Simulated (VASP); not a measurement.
Level of theory: LDA (Ceperley-Alder, Perdew-Zunger), VASP's LDA PAW potentials (set 64) (plane waves; VASP).

VASP ran on this input.

INCAR:
```
! general
SYSTEM  = Cs2SnI6
PREC    = Accurate
ENCUT   = 300
LREAL   = .FALSE.
LASPH   = .TRUE.

! electronic loop
EDIFF   = 1E-6
NELM    = 100
ALGO    = Normal
LMAXMIX = 4

! smearing
ISMEAR  = -1
SIGMA   = 0.02

! ions
ISIF    = 2

! output
LWAVE   = .FALSE.
LCHARG  = .FALSE.
```

POSCAR:
```
Cs2SnI6
1
    0.0000000000     5.7978700000     5.7978700000
    5.7978700000     0.0000000000     5.7978700000
    5.7978700000     5.7978700000     0.0000000000
Cs Sn I
2 1 6
Direct
  0.2500000000   0.2500000000   0.2500000000
  0.7500000000   0.7500000000   0.7500000000
  0.0000000000   0.0000000000   0.0000000000
  0.2449500000   0.7550500000   0.7550500000
  0.7550500000   0.2449500000   0.2449500000
  0.7550500000   0.2449500000   0.7550500000
  0.2449500000   0.7550500000   0.2449500000
  0.7550500000   0.7550500000   0.2449500000
  0.2449500000   0.2449500000   0.7550500000
```

KPOINTS:
```
Automatic mesh
0
Gamma
3 3 3
0 0 0
```

POTCAR, in this order: Cs_sv Sn_d I (LDA.64 set). Program: vasp_std.

Output

File OSZICAR:
```
       N       E                     dE             d eps       ncg     rms          rms(c)
DAV:   1     0.459319293292E+03    0.45932E+03   -0.22361E+04   352   0.964E+02
DAV:   2     0.219759434477E+02   -0.43734E+03   -0.42874E+03   444   0.235E+02
DAV:   3    -0.255521544184E+02   -0.47528E+02   -0.47385E+02   404   0.941E+01
DAV:   4    -0.272633737446E+02   -0.17112E+01   -0.17092E+01   480   0.225E+01
DAV:   5    -0.272946192351E+02   -0.31245E-01   -0.31238E-01   448   0.280E+00    0.767E+00
DAV:   6    -0.268481501410E+02    0.44647E+00   -0.63148E-01   472   0.528E+00    0.529E+00
DAV:   7    -0.267653096798E+02    0.82840E-01   -0.45254E-01   488   0.281E+00    0.992E-01
DAV:   8    -0.267597484804E+02    0.55612E-02   -0.46553E-02   472   0.140E+00    0.545E-01
DAV:   9    -0.267596937521E+02    0.54728E-04   -0.34551E-03   500   0.301E-01    0.108E-01
DAV:  10    -0.267596463218E+02    0.47430E-04   -0.41817E-04   488   0.100E-01    0.494E-02
DAV:  11    -0.267596643725E+02   -0.18051E-04   -0.53676E-05   504   0.398E-02    0.134E-02
DAV:  12    -0.267596661039E+02   -0.17315E-05   -0.14492E-05   392   0.144E-02    0.894E-03
DAV:  13    -0.267596664039E+02   -0.29996E-06   -0.18057E-06   368   0.101E-02
   1 F= -.26759666E+02 E0= -.26757756E+02  d E =-.382152E-02
```

OUTCAR:
```
------------------------ aborting loop because EDIFF is reached ----------------------------------------
  FORCE on cell =-STRESS in cart. coord.  units (eV):
  Direction    XX          YY          ZZ          XY          YZ          ZX
  --------------------------------------------------------------------------------------
  Total       -1.7309416     -1.7309416     -1.7309416      0.0000000     -0.0000000      0.0000000
  in kB       -7.1147160     -7.1147160     -7.1147160      0.0000000     -0.0000000      0.0000000
  external PRESSURE =      -7.1147160 kB  Pullay stress =       0.0000000 kB
  volume of cell :      389.79
      direct lattice vectors                 reciprocal lattice vectors
     0.000000000  5.797870000  5.797870000    -0.086238567  0.086238567  0.086238567
     5.797870000  0.000000000  5.797870000     0.086238567 -0.086238567  0.086238567
     5.797870000  5.797870000  0.000000000     0.086238567  0.086238567 -0.086238567
  FREE ENERGIE OF THE ION-ELECTRON SYSTEM (eV)
  ---------------------------------------------------
  free  energy   TOTEN  =       -26.7596664039 eV

  energy  without entropy=      -26.7558448820  energy(sigma->0) =      -26.75775564
```
(Selected blocks of OUTCAR.)

OUTCAR:
```
 val. band max:        1.8900460471   @ k =   0.0000   0.0000   0.0000

 cond. band min:       2.6906274789   @ k =   0.3333   0.0000   0.0000


 Fermi energy:         1.8915059240

 k-point     1 :       0.0000    0.0000    0.0000
  band No.  band energies     occupation
      1     -19.4764      2.00000
      2     -19.4764      2.00000
      3     -19.4112      2.00000
      4     -19.4112      2.00000
      5     -19.4112      2.00000
      6     -18.5299      2.00000
      7     -18.5254      2.00000
      8     -10.5313      2.00000
      9      -9.6918      2.00000
     10      -9.6918      2.00000
     11      -9.6918      2.00000
     12      -9.3170      2.00000
     13      -9.3170      2.00000
     14      -5.4537      2.00000
     15      -5.4537      2.00000
     16      -5.4537      2.00000
     17      -5.3928      2.00000
     18      -5.3928      2.00000
     19      -5.3928      2.00000
     20      -5.1449      2.00000
     21      -1.5239      2.00000
     22      -1.5239      2.00000
     23      -1.5239      2.00000
     24      -0.2590      2.00000
     25      -0.2590      2.00000
     26      -0.2590      2.00000
     27       0.9649      2.00000
     28       0.9649      2.00000
     29       0.9649      2.00000
     30       1.2196      2.00000
     31       1.2196      2.00000
     32       1.3554      2.00000
     33       1.3554      2.00000
     34       1.3554      2.00000
     35       1.8491      1.78530
     36       1.8491      1.78530
     37       1.8491      1.78530
     38       1.8900      1.03648
     39       5.6592      0.00000
     40       5.7557      0.00000
     41       5.7557      0.00000
     42       5.7557      0.00000
     43       6.1187      0.00000
     44       6.1187      0.00000

 k-point     2 :       0.3333    0.0000    0.0000
  band No.  band energies     occupation
      1     -19.4764      2.00000
      2     -19.4764      2.00000
      3     -19.4112      2.00000
      4     -19.4111      2.00000
...
```

At this cut-off the stress carries a Pulay error, which pulls relaxed volumes low. Unless said otherwise, spin-orbit coupling is left out, though it shifts the bands of the heavy elements here.

The structure comes from a computed database's Cs2SnI6 entry; how it stands against other phases isn't given here. The cell was not relaxed at this level. The k-mesh is coarse (spacing up to 0.31 per Å, 2π included), so the numbers may not be converged in it.
